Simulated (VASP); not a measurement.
Computed with HSE06 screened hybrid, VASP's PBE PAW potentials (set 64) (plane waves; VASP).

VASP input:

INCAR:
```
LHFCALC = .TRUE.
ISIF = 0
SYSTEM = La36FO53
SIGMA = 0.05
PRECFOCK = Fast
ENCUT = 400   # plane-wave cut-off (eV)
EDIFF = 1E-5   # SCF stop (eV)
LCHARG = .FALSE.
PREC = Normal
AEXX = 0.25
NELM = 50
LASPH = .TRUE.
ALGO = Normal   # blocked Davidson
LMAXMIX = 6   # l cut-off of mixed one-centre charges
LWAVE = .FALSE.
LREAL = Auto   # projection in real space or not
GGA = PE   # PBE
NELMIN = 4
HFSCREEN = 0.2   # 1/Angstrom
ISMEAR = 0   # Gaussian
NELECT = 720.0
ISYM = 0
```

File POSCAR:
```
La36FO53
11.8208520
  1.0000000093   0.0000000000   0.0000000000
 -0.5000000046   0.8660253257   0.0000000000
  0.0000000000   0.0000000000   1.0420014413
La O F
36 53 1
Cartesian
  0.1664199179   0.0962635668   0.3919329191
  0.0000882963   0.1935256608   0.1294033292
  0.1666943831   0.0953653360   0.9139111635
  0.0003568918   0.1915926708   0.6507918290
 -0.0074171527   0.3805461545   0.3964647900
 -0.1656866214   0.4808726323   0.1296203446
 -0.0011413007   0.3844914022   0.9111638297
 -0.1676050562   0.4819525456   0.6507236781
 -0.1669449837   0.6738229223   0.3918650468
 -0.3335113671   0.7699938090   0.1293270498
 -0.1674072159   0.6739851895   0.9139795400
 -0.3333917259   0.7697583267   0.6491250215
  0.4997231717   0.0961724087   0.3920973268
  0.3330489504   0.1937070752   0.1295508415
  0.4997495336   0.0962147647   0.9145221501
  0.3329100254   0.1914101480   0.6506771754
  0.3407103564   0.3808083551   0.3965621443
  0.1667050998   0.4808682179   0.1170088361
  0.3343517968   0.3844245031   0.9110034291
  0.1664506032   0.4813176379   0.6497575808
  0.1664812214   0.6817966958   0.3964350544
  0.0006614798   0.7691405852   0.1295791125
  0.1664980659   0.6747505785   0.9112629480
 -0.0010723392   0.7701791969   0.6507762414
  0.8333508223   0.0960207511   0.3920089727
  0.6666088100   0.1924875711   0.1297681232
  0.8335726505   0.0961137091   0.9144314078
  0.6666974479   0.1923945161   0.6516117555
  0.6666227292   0.3851252370   0.3921748786
  0.4989577265   0.4809883695   0.1296437498
  0.6665946514   0.3850789742   0.9145957745
  0.5008303702   0.4819014653   0.6506860957
  0.4998520652   0.6740754772   0.3919038476
  0.3322160630   0.7689908806   0.1293734007
  0.5006542395   0.6739913439   0.9138870334
  0.3341007554   0.7699910733   0.6507897005
  0.1666265406   0.0969707385   0.1848039378
 -0.0007592278   0.1920191470   0.3363569674
 -0.4998427452   0.8659707916   1.0417313250
  0.1665911341   0.0964147524   0.7051293346
 -0.0000152720   0.1916376415   0.8572788345
  0.5000039777   0.8658568211   0.5208747943
  0.0036409296   0.3870254367   0.1886839571
 -0.1672435916   0.4810688138   0.3366655090
 -0.1656295414   0.2893972392   0.0006036066
 -0.0008671690   0.3846613557   0.7050217178
 -0.1677013140   0.4815486891   0.8571304616
 -0.1629295880   0.2910159180   0.5165488620
 -0.1664395414   0.6734109014   0.1847815114
 -0.3334971825   0.7699651894   0.3364564994
  0.6665111643   0.5773962403   1.0419024233
 -0.1664723037   0.6735133141   0.7050319406
 -0.3334049161   0.7697679260   0.8570080635
 -0.3333404864   0.5776593597   0.5215839827
  0.4998541091   0.0962779858   0.1845553961
  0.3336745258   0.1922457491   0.3367852840
  0.3331953548   0.0000417066   1.0418268651
  0.5009395093   0.0969610022   0.7043016274
  0.3333382202   0.1916490367   0.8570751870
  0.3330239981   0.0000009316   0.5213267857
  0.3297650882   0.3871246105   0.1888757025
  0.1669359720   0.2912069233   0.0009467565
  0.3339116328   0.3846581229   0.7045194093
  0.1666460053   0.4811074613   0.8583786884
  0.1658522959   0.2927398623   0.5178636872
  0.1664201477   0.6690277690   0.1885818808
 -0.0003057805   0.7704350829   0.3363799967
  0.0015456620   0.5761826739   0.0003938537
  0.1664577923   0.6744282778   0.7053252290
 -0.0008723166   0.7704734181   0.8572558613
  0.0040272174   0.5754616816   0.5176149636
  0.8332511547   0.0961388340   0.1843561092
  0.6665600274   0.1925084137   0.3372435578
  0.1665924723   0.8647393959   0.0006991735
  0.8323908680   0.0967782030   0.7042709513
  0.6667108233   0.1923928135   0.8575785672
  0.1664093500   0.8615098439   0.5167085718
  0.6666039285   0.3850845662   0.1846664756
  0.5004431275   0.4811807766   0.3368323794
  0.4988829154   0.2893983145   0.0005255671
  0.6665721267   0.3836520490   0.7043041435
  0.5008572086   0.4815495002   0.8570275584
  0.4961618901   0.2910518992   0.5164627950
  0.4993946507   0.6734663465   0.1848125956
  0.3331600076   0.7704146547   0.3362821475
  0.3314625378   0.5761079184   0.0006620824
  0.4996106137   0.6734628475   0.7049171550
  0.3340052263   0.7703234203   0.8572456415
  0.3286062384   0.5756415012   0.5175121279
  0.1666163645   0.4808627987   0.3378591999
```

File KPOINTS:
```
Automatic mesh
0
Gamma
1 1 1
0 0 0
```

POTCAR, in this order: La O F (PBE.64 set). Program: vasp_gam. Read from the step before: WAVECAR.

The run wrote:

OSZICAR:
```
       N       E                     dE             d eps       ncg     rms          rms(c)
DAV:   1    -0.887913709195E+03   -0.88791E+03   -0.51765E+01  1448   0.269E+01    0.433E+00
DAV:   2    -0.887767257540E+03    0.14645E+00   -0.29940E+00  1528   0.564E+00    0.278E+00
DAV:   3    -0.887480004307E+03    0.28725E+00   -0.14882E+00  1560   0.317E+00    0.184E+00
DAV:   4    -0.887498242612E+03   -0.18238E-01   -0.29550E-01  1640   0.134E+00    0.133E+00
DAV:   5    -0.887486288729E+03    0.11954E-01   -0.62751E-02  1680   0.675E-01    0.618E-01
DAV:   6    -0.887486291905E+03   -0.31761E-05   -0.16159E-02  1632   0.315E-01    0.344E-01
DAV:   7    -0.887485900460E+03    0.39144E-03   -0.39876E-03  1704   0.189E-01    0.236E-01
DAV:   8    -0.887485874147E+03    0.26313E-04   -0.14919E-03  1712   0.103E-01    0.158E-01
DAV:   9    -0.887485882560E+03   -0.84133E-05   -0.38869E-04  1568   0.644E-02    0.100E-01
DAV:  10    -0.887485890889E+03   -0.83294E-05   -0.88863E-05   928   0.336E-02
   1 F= -.88748589E+03 E0= -.88748589E+03  d E =-.677084E-23
```

**OUTCAR**
```
------------------------ aborting loop because EDIFF is reached ----------------------------------------
  volume of cell :     1490.55
      direct lattice vectors                 reciprocal lattice vectors
    11.820852110  0.000000000  0.000000000     0.084596270  0.048841684  0.000000000
    -5.910426055 10.237157204  0.000000000     0.000000000  0.097683369  0.000000000
     0.000000000  0.000000000 12.317344821     0.000000000  0.000000000  0.081186328
 POSITION                                       TOTAL-FORCE (eV/Angst)
 -----------------------------------------------------------------------------------
      1.96723      1.13792      4.63298         0.003673     -0.023427     -0.150878
      0.00104      2.28764      1.52966        -0.002466     -0.011504      0.148375
      1.97047      1.12730     10.80321        -0.001100     -0.012869     -0.163255
      0.00422      2.26479      7.69291        -0.002818     -0.005401      0.146278
     -0.08768      4.49838      4.68655        -0.064581     -0.028075     -0.109231
     -1.95856      5.68432      1.53222        -0.014633      0.007230      0.139235
     -0.01349      4.54502     10.77073         0.002621      0.006033     -0.147457
     -1.98123      5.69709      7.69211        -0.002030      0.007015      0.151222
     -1.97343      7.96516      4.63218        -0.012537      0.005099     -0.147513
     -3.94239      9.10198      1.52876         0.002648     -0.004929      0.127258
     -1.97890      7.96708     10.80402        -0.008680      0.003294     -0.164003
     -3.94097      9.09920      7.67321         0.003320     -0.003955      0.134593
      5.90715      1.13684      4.63492        -0.005816     -0.004158     -0.170059
      3.93692      2.28978      1.53140         0.000148     -0.016644      0.146501
      5.90747      1.13734     10.81043        -0.015886     -0.010898     -0.150016
      3.93528      2.26263      7.69156         0.001861     -0.004957      0.152332
      4.02749      4.50148      4.68770         0.061274     -0.033760     -0.112150
      1.97060      5.68427      1.38314        -0.002776      0.003709      0.117633
      3.95232      4.54423     10.76884        -0.008466      0.003544     -0.144599
      1.96759      5.68958      7.68069         0.000330     -0.000830      0.137929
      1.96795      8.05942      4.68620        -0.004127      0.073494     -0.110579
      0.00782      9.09190      1.53174        -0.013183      0.005649      0.138284
      1.96815      7.97613     10.77190        -0.001541     -0.006176     -0.148855
     -0.01268      9.10417      7.69273        -0.009704     -0.001790      0.148144
      9.85092      1.13505      4.63388         0.006301      0.002847     -0.168699
      7.87988      2.27537      1.53397        -0.001881      0.003513      0.142583
      9.85354      1.13615     10.80936         0.014064     -0.007809     -0.145434
      7.88093      2.27427      7.70261        -0.002434      0.003302      0.167246
      7.88005      4.55251      4.63584        -0.002049      0.009819     -0.173231
      5.89811      5.68569      1.53250         0.015210      0.004247      0.139703
      7.87972      4.55196     10.81130         0.001358      0.021145     -0.152340
      5.92024      5.69649      7.69166         0.004784      0.002432      0.150859
      5.90868      7.96815      4.63264         0.022981      0.000382     -0.152043
      3.92708      9.09013      1.52930         0.014452      0.010077      0.149103
      5.91816      7.96715     10.80292         0.011323      0.004081     -0.160975
      3.94936      9.10195      7.69289         0.008624      0.004311      0.148377
      1.96967      1.14628      2.18454        -0.001300      0.006151     -0.037308
     -0.00897      2.26983      3.97603        -0.005897      0.011098      0.038482
     -5.90857     10.23651     12.31415         0.007008     -0.001273     -0.007237
      1.96925      1.13970      8.33523         0.001951      0.024872     -0.039632
     -0.00018      2.26532     10.13377        -0.007279      0.014870      0.025548
      5.91047     10.23517      6.15718        -0.009335      0.006750      0.015952
      0.04304      4.57497      2.23041        -0.007428      0.008146      0.000477
     -1.97696      5.68664      3.97967        -0.004891     -0.016260      0.039068
     -1.95788      3.42092      0.00714         0.027022      0.006804      0.001870
     -0.01025      4.54702      8.33396        -0.003577      0.002437     -0.027139
     -1.98237      5.69232     10.13201         0.005297     -0.017739      0.023705
     -1.92597      3.44006      6.10605         0.016266      0.001489     -0.004392
     -1.96746      7.96029      2.18427         0.017557     -0.008061     -0.035203
     -3.94222      9.10164      3.97720         0.001075     -0.002465      0.033069
      7.87873      6.82532     12.31617        -0.004858      0.016902     -0.011324
     -1.96784      7.96150      8.33408         0.024525     -0.015844     -0.034305
     -3.94113      9.09931     10.13057        -0.000009      0.000630      0.026527
     -3.94037      6.82843      6.16557        -0.003201     -0.004046      0.002978
      5.90870      1.13809      2.18160        -0.007803     -0.008947     -0.021281
      3.94432      2.27251      3.98109         0.012351      0.012875      0.034988
      3.93865      0.00049     12.31528        -0.018965     -0.001737     -0.010371
      5.92153      1.14616      8.32545         0.001311     -0.003007     -0.040205
      3.94034      2.26545     10.13136         0.012731      0.018704      0.023466
      3.93663      0.00001      6.16253         0.002575      0.004088      0.005771
      3.89810      4.57614      2.23267        -0.010739      0.003892      0.004461
      1.97333      3.44231      0.01119        -0.002905      0.015977      0.002909
      3.94712      4.54699      8.32802         0.001528     -0.005040     -0.019654
      1.96990      5.68710     10.14677         0.004821     -0.001167      0.002091
      1.96052      3.46043      6.12159         0.011186      0.017256     -0.010397
      1.96723      7.90848      2.22920        -0.006877      0.008925     -0.001865
     -0.00361      9.10720      3.97630         0.012132      0.014579      0.044076
      0.01827      6.81097      0.00466         0.024557     -0.012731      0.011954
      1.96767      7.97232      8.33755        -0.003303      0.002464     -0.031376
     -0.01031      9.10765     10.13349         0.018039      0.005089      0.024433
      0.04761      6.80245      6.11865         0.013700     -0.010681     -0.001586
      9.84974      1.13644      2.17925         0.005690     -0.001141     -0.020733
      7.87931      2.27561      3.98651        -0.003804     -0.000234      0.057509
      1.96926     10.22196      0.00826         0.006280     -0.029462      0.000582
      9.83957      1.14400      8.32508        -0.006635      0.003467     -0.038174
      7.88109      2.27425     10.13731        -0.008567      0.004115      0.060090
      1.96710     10.18378      6.10794         0.009027     -0.015550     -0.006039
      7.87983      4.55203      2.18292         0.005091      0.005907     -0.020763
      5.91566      5.68797      3.98165        -0.003725     -0.020008      0.039948
      5.89722      3.42093      0.00621        -0.023612      0.012448      0.001117
      7.87945      4.53509      8.32548         0.003985      0.001485     -0.041526
      5.92056      5.69233     10.13080        -0.014573     -0.021753      0.021838
      5.86506      3.44048      6.10503        -0.016102      0.007771     -0.004257
      5.90327      7.96095      2.18464        -0.008001     -0.005011     -0.035103
      3.93824      9.10696      3.97514        -0.013827      0.004457      0.041886
      3.91817      6.81009      0.00783        -0.019276     -0.008658      0.008321
      5.90582      7.96090      8.33272        -0.018763     -0.011493     -0.034498
      3.94823      9.10588     10.13337        -0.016948     -0.002345      0.026132
      3.88441      6.80457      6.11743        -0.001826     -0.016829     -0.002483
      1.96955      5.68421      3.99378         0.010059     -0.006207      0.003265
 -----------------------------------------------------------------------------------
    total drift:                               -0.023577      0.014690      0.108918
  FREE ENERGIE OF THE ION-ELECTRON SYSTEM (eV)
  ---------------------------------------------------
  free  energy   TOTEN  =      -887.4858908895 eV

  energy  without entropy=     -887.4858908895  energy(sigma->0) =     -887.48589089

  exchange ACFDT corr.  =         0.00000000  see jH, gK, PRB 81, 115126
```
(Selected blocks of OUTCAR.)

File OUTCAR:
```
 val. band max:        4.8597177561   @ k =   0.0000   0.0000   0.0000

 cond. band min:      10.2201894109   @ k =   0.0000   0.0000   0.0000


 Fermi energy:         5.2145717246

 k-point     1 :       0.0000    0.0000    0.0000
  band No.  band energies     occupation
      1     -26.9140      2.00000
      2     -26.8160      2.00000
      3     -26.8113      2.00000
      4     -26.8081      2.00000
      5     -26.7842      2.00000
      6     -26.7342      2.00000
      7     -26.7193      2.00000
      8     -26.7021      2.00000
      9     -26.7011      2.00000
     10     -26.6834      2.00000
     11     -26.6720      2.00000
     12     -26.6704      2.00000
     13     -26.6497      2.00000
     14     -26.6427      2.00000
     15     -26.6417      2.00000
     16     -26.6295      2.00000
     17     -26.6285      2.00000
     18     -26.6270      2.00000
     19     -26.6168      2.00000
     20     -26.6139      2.00000
     21     -26.6131      2.00000
     22     -26.5961      2.00000
     23     -26.5866      2.00000
     24     -26.5854      2.00000
     25     -26.5846      2.00000
     26     -26.5696      2.00000
     27     -26.5695      2.00000
     28     -26.5615      2.00000
     29     -26.5609      2.00000
     30     -26.5553      2.00000
     31     -26.5526      2.00000
     32     -26.5520      2.00000
     33     -26.5450      2.00000
     34     -26.5443      2.00000
     35     -26.5360      2.00000
     36     -26.5329      2.00000
     37     -20.4070      2.00000
     38     -14.0134      2.00000
     39     -13.9331      2.00000
     40     -13.9303      2.00000
     41     -13.8981      2.00000
     42     -13.8934      2.00000
     43     -13.8925      2.00000
     44     -13.8778      2.00000
     45     -13.8601      2.00000
     46     -13.8578      2.00000
     47     -13.8472      2.00000
     48     -13.8359      2.00000
     49     -13.7987      2.00000
     50     -13.7975      2.00000
     51     -13.7752      2.00000
...
```

This is a single-point run: the atoms were not relaxed with HSE06, and forces of up to 0.17 eV/Å remain.  The cell is charged, with a uniform compensating background. The supercell is sampled at Γ alone, which is coarse: total energies, pressure and levels can be off, energies of defects by several tenths of an eV.

The cell is a supercell of trigonal La2O3 (P-3m1) with one O replaced by F: F_O2, charge +1. The cell's shape comes from a PBE relaxation. The run is not spin-polarised, so no state with unpaired spins was tried.
